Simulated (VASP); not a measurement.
OSZICAR of a VASP run on CsBr (CsCl type):

File OSZICAR:
```
       N       E                     dE             d eps       ncg     rms          rms(c)
DAV:   1     0.568021568536E+02    0.56802E+02   -0.66821E+03   480   0.114E+03
DAV:   2    -0.392592310148E+02   -0.96061E+02   -0.90314E+02   748   0.186E+02
DAV:   3    -0.458830094754E+02   -0.66238E+01   -0.66066E+01   600   0.559E+01
DAV:   4    -0.459410242707E+02   -0.58015E-01   -0.58002E-01   544   0.621E+00
DAV:   5    -0.459414893848E+02   -0.46511E-03   -0.46505E-03   600   0.542E-01    0.173E+00
DAV:   6    -0.427261702826E+02    0.32153E+01   -0.58350E-01   528   0.667E+00    0.142E+00
DAV:   7    -0.416217170858E+02    0.11045E+01   -0.47298E-01   536   0.563E+00    0.543E-01
DAV:   8    -0.423501351273E+02   -0.72842E+00   -0.37858E-01   484   0.663E+00    0.461E-01
DAV:   9    -0.422805494611E+02    0.69586E-01   -0.14698E-01   480   0.473E+00    0.261E-01
DAV:  10    -0.423420198023E+02   -0.61470E-01   -0.15509E-01   480   0.458E+00    0.795E-02
DAV:  11    -0.423064673430E+02    0.35552E-01   -0.28166E-02   488   0.218E+00    0.648E-02
DAV:  12    -0.423211510525E+02   -0.14684E-01   -0.10118E-02   512   0.131E+00    0.473E-02
DAV:  13    -0.423198030989E+02    0.13480E-02   -0.25731E-04   564   0.196E-01    0.358E-02
DAV:  14    -0.423224875110E+02   -0.26844E-02   -0.12464E-03   480   0.448E-01    0.782E-03
DAV:  15    -0.423225576354E+02   -0.70124E-04   -0.69722E-05   556   0.116E-01    0.428E-03
DAV:  16    -0.423225752032E+02   -0.17568E-04   -0.31995E-06   524   0.237E-02    0.399E-03
DAV:  17    -0.423225574275E+02    0.17776E-04   -0.61197E-06   516   0.361E-02    0.184E-03
DAV:  18    -0.423225836017E+02   -0.26174E-04   -0.16156E-05   496   0.581E-02    0.989E-04
DAV:  19    -0.423225840242E+02   -0.42257E-06   -0.20487E-07   368   0.466E-03
   1 F= -.42322584E+02 E0= -.42322584E+02  d E =-.423226E+02
       N       E                     dE             d eps       ncg     rms          rms(c)
DAV:   1    -0.423397456260E+02   -0.17162E-01   -0.37205E-01   484   0.401E+00    0.610E-01
DAV:   2    -0.423278649398E+02    0.11881E-01   -0.17913E-02   492   0.943E-01    0.276E-01
DAV:   3    -0.423247802847E+02    0.30847E-02   -0.11820E-02   480   0.752E-01    0.947E-02
DAV:   4    -0.423248945915E+02   -0.11431E-03   -0.12295E-03   484   0.384E-01    0.367E-02
DAV:   5    -0.423247384657E+02    0.15613E-03   -0.68783E-04   480   0.334E-01    0.262E-02
DAV:   6    -0.423247548866E+02   -0.16421E-04   -0.44325E-04   480   0.262E-01    0.962E-03
DAV:   7    -0.423248504044E+02   -0.95518E-04   -0.66276E-05   480   0.112E-01    0.245E-03
DAV:   8    -0.423248563462E+02   -0.59418E-05   -0.68678E-06   540   0.315E-02    0.116E-03
DAV:   9    -0.423248559861E+02    0.36011E-06   -0.34487E-07   336   0.822E-03
   2 F= -.42324856E+02 E0= -.42324856E+02  d E =-.227196E-02
       N       E                     dE             d eps       ncg     rms          rms(c)
DAV:   1    -0.423322192197E+02   -0.73629E-02   -0.17226E-01   480   0.273E+00    0.416E-01
DAV:   2    -0.423267067304E+02    0.55125E-02   -0.83705E-03   496   0.645E-01    0.187E-01
DAV:   3    -0.423252836490E+02    0.14231E-02   -0.54423E-03   488   0.512E-01    0.646E-02
DAV:   4    -0.423253021384E+02   -0.18489E-04   -0.57585E-04   492   0.267E-01    0.247E-02
DAV:   5    -0.423252640593E+02    0.38079E-04   -0.30977E-04   492   0.227E-01    0.175E-02
DAV:   6    -0.423252635997E+02    0.45965E-06   -0.19960E-04   484   0.175E-01    0.644E-03
DAV:   7    -0.423253093760E+02   -0.45776E-04   -0.32106E-05   496   0.771E-02    0.162E-03
DAV:   8    -0.423253124143E+02   -0.30383E-05   -0.32366E-06   524   0.218E-02    0.808E-04
DAV:   9    -0.423253122479E+02    0.16638E-06   -0.15375E-07   276   0.544E-03
   3 F= -.42325312E+02 E0= -.42325312E+02  d E =-.272822E-02
```

Task: Which electronic solver shows in the log?

Result: It is blocked Davidson (ALGO = Normal, or the opening steps of other solvers). The INCAR had ALGO = Normal.

Task: Can the final energy be trusted as converged?

Result: The calculation finished and met its thresholds. It stopped with EDIFF = 1E-6, NELM = 100, NSW = 60 and EDIFFG = -0.01 after 3 ionic steps (r2SCAN meta-GGA, plane waves, VASP's PBE PAW potentials (set 64)). Energy and stress use the plane-wave basis of the starting cell.

The compound is CsBr in the CsCl type structure. This run relaxes it. Symmetry was kept, so distortions that lower it aren't found.
